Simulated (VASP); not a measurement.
# AcN (P6_3/mmc) in VASP: notebook, part 2 of 2

VASP 6.6.1. The steps go on from the part before.

### Step 3. Single point, PBE

This run uses another cell than the first one, of 20.84 Å³/atom, 0.957 times its volume.

Input file INCAR:

```
PREC = Accurate ; ENCUT = 520
EDIFF = 1E-6 ; ISMEAR = 0
SIGMA = 0.05 ; LREAL = False
LASPH = True ; NELM = 100
ALGO = Normal ; ISIF = 2
LWAVE = False ; LCHARG = True
GGA = PE ; LELF = True
LVHAR = True ; NBANDS = 24
```

Input file KPOINTS:

```
regular mesh
0
Gamma
  10 10 6
```

Input file POSCAR:

```
AcN
1.0
    3.7980533503      0.0000000000      0.0000000000
   -1.8990266752      3.2892106863      0.0000000000
    0.0000000000      0.0000000000      6.6726801179
Ac N
2 2
Direct
    0.0000000000      0.0000000000      0.0000000000
    0.0000000000      0.0000000000      0.5000000000
    0.3333333333      0.6666666667      0.2500000000
    0.6666666667      0.3333333333      0.7500000000
```

Potentials or basis: VASP PAW PBE potentials, release 64 (Ac, N).

Run with:

```bash
cat potpaw_PBE.64/Ac/POTCAR potpaw_PBE.64/N/POTCAR > POTCAR
mpirun -np 1 vasp_std > vasp.out
```

OUTCAR:

```text
PREC = Accurate
   ENCUT = 520
   EDIFF = 1E-6
   ISMEAR = 0
   LREAL = False
   LASPH = True
   NELM = 100
   ISIF = 2
   GGA = PE

 ion  position               nearest neighbor table
   1  0.000  0.000  0.000-   2 3.34   2 3.34
   2  0.000  0.000  0.500-   1 3.34   1 3.34
   3  0.333  0.667  0.250-
   4  0.667  0.333  0.750-

  LATTYP: Found a hexagonal cell.
 ALAT       =     3.7980533503
 C/A-ratio  =     1.7568684540

  Lattice vectors:

 A1 = (   3.7980533503,   0.0000000000,   0.0000000000)
 A2 = (  -1.8990266752,   3.2892106863,   0.0000000000)
 A3 = (   0.0000000000,   0.0000000000,   6.6726801179)

Analysis of symmetry for initial positions (statically):
=====================================================================
 Subroutine PRICEL returns:
 Original cell was already a primitive cell.

 Routine SETGRP: Setting up the symmetry group for a
 hexagonal supercell.

[... 167 lines left out ...]
  ---------------------------------------------------
  free energy    TOTEN  =       -28.14027603 eV

  energy without entropy =      -28.14009233  energy(sigma->0) =      -28.14018418

 E-fermi :   6.9726     XC(G=0): -10.6363

 val. band max:        6.9376753963   @ k =   0.3000   0.3000   0.0000
 cond. band min:       7.0890187217   @ k =   0.1000   0.0000   0.0000
 fundamental gap:      0.1513433254
 Fermi energy:         6.9726213729

 k-point     1 :       0.0000    0.0000    0.0000
  band No.  band energies     occupation
      1     -27.4584      2.00000
      2     -27.2007      2.00000
      3      -9.5964      2.00000
      4      -6.6110      2.00000
      5      -6.6110      2.00000
      6      -6.2258      2.00000
[... 637 lines left out ...]
     23      12.4809      0.00000
     24      12.7425      0.00000

 [... further k-points ...]

------------------------ aborting loop because EDIFF is reached ----------------------------------------

  FORCE on cell =-STRESS in cart. coord.  units (eV):
  Direction    XX          YY          ZZ          XY          YZ          ZX
  --------------------------------------------------------------------------------------
  -------------------------------------------------------------------------------------
  Total       -0.0010495     -0.0010495     -0.0304312      0.0000000      0.0000000      0.0000000
  in kB       -0.0201717     -0.0201717     -0.5848934      0.0000000      0.0000000      0.0000000
  external PRESSURE =      -0.2084123 kB  Pullay stress =       0.0000000 kB

 VOLUME and BASIS-vectors are now :
 -----------------------------------------------------------------------------
  energy-cutoff  :      520.00
  volume of cell :       83.36
      direct lattice vectors                 reciprocal lattice vectors
     3.798053350  0.000000000  0.000000000     0.263292773  0.152012154  0.000000000
    -1.899026675  3.289210686  0.000000000     0.000000000  0.304024307  0.000000000
     0.000000000  0.000000000  6.672680118     0.000000000  0.000000000  0.149864819

 POSITION                                       TOTAL-FORCE (eV/Angst)
 -----------------------------------------------------------------------------------
      0.00000      0.00000      0.00000         0.000000      0.000000      0.000000
      0.00000      0.00000      3.33634        -0.000000      0.000000      0.000000
     -0.00000      2.19281      1.66817         0.000000      0.000000     -0.000000
      1.89903      1.09640      5.00451        -0.000000     -0.000000     -0.000000
 -----------------------------------------------------------------------------------
    total drift:                                0.000000     -0.000000      0.000000

  FREE ENERGIE OF THE ION-ELECTRON SYSTEM (eV)
  ---------------------------------------------------
  free  energy   TOTEN  =       -28.1402760287 eV

  energy  without entropy=      -28.1400923317  energy(sigma->0) =      -28.14018418
```

OSZICAR:

```text
N       E                     dE             d eps       ncg     rms          rms(c)
DAV:   1     0.353113740074E+03    0.35311E+03   -0.12659E+04  2688   0.126E+03
DAV:   2     0.244438845801E+02   -0.32867E+03   -0.31824E+03  3128   0.350E+02
DAV:   3    -0.308000657509E+02   -0.55244E+02   -0.51485E+02  5112   0.130E+02
DAV:   4    -0.337305337953E+02   -0.29305E+01   -0.29086E+01  4288   0.311E+01
DAV:   5    -0.338320104735E+02   -0.10148E+00   -0.10138E+00  4720   0.548E+00    0.235E+01
DAV:   6    -0.282182328181E+02    0.56138E+01   -0.38713E+01  3552   0.294E+01    0.219E+01
DAV:   7    -0.282018981198E+02    0.16335E-01   -0.64756E+00  4040   0.167E+01    0.136E+01
DAV:   8    -0.282444654396E+02   -0.42567E-01   -0.16591E+00  4048   0.630E+00    0.213E+00
DAV:   9    -0.281359182367E+02    0.10855E+00   -0.52538E-01  3952   0.386E+00    0.575E-01
DAV:  10    -0.281404366012E+02   -0.45184E-02   -0.35304E-02  3944   0.110E+00    0.155E-01
DAV:  11    -0.281403739750E+02    0.62626E-04   -0.46674E-03  4824   0.336E-01    0.972E-02
DAV:  12    -0.281403202372E+02    0.53738E-04   -0.30189E-04  3928   0.112E-01    0.802E-02
DAV:  13    -0.281402748281E+02    0.45409E-04   -0.23331E-04  4704   0.783E-02    0.225E-02
DAV:  14    -0.281402775371E+02   -0.27089E-05   -0.19997E-05  4088   0.266E-02    0.120E-02
DAV:  15    -0.281402761106E+02    0.14265E-05   -0.86313E-06  4160   0.176E-02    0.218E-03
DAV:  16    -0.281402760287E+02    0.81849E-07   -0.91510E-07  2552   0.750E-03
   1 F= -.28140276E+02 E0= -.28140184E+02  d E =-.183697E-03
```

Wall time 57 s (1 thread of Intel Xeon 6975P-C (Granite Rapids), shared host); peak memory 0.27 GiB.

What came out:

```
Free energy            : -28.1403 eV
Pressure               : 0.0 GPa
Band gap on the k mesh : zero (band 16 reaches 6.94 eV, above the bottom of band 17 at 6.91 eV)
```

Caveat: spin-orbit coupling is left out, which moves the levels of the heavy elements.
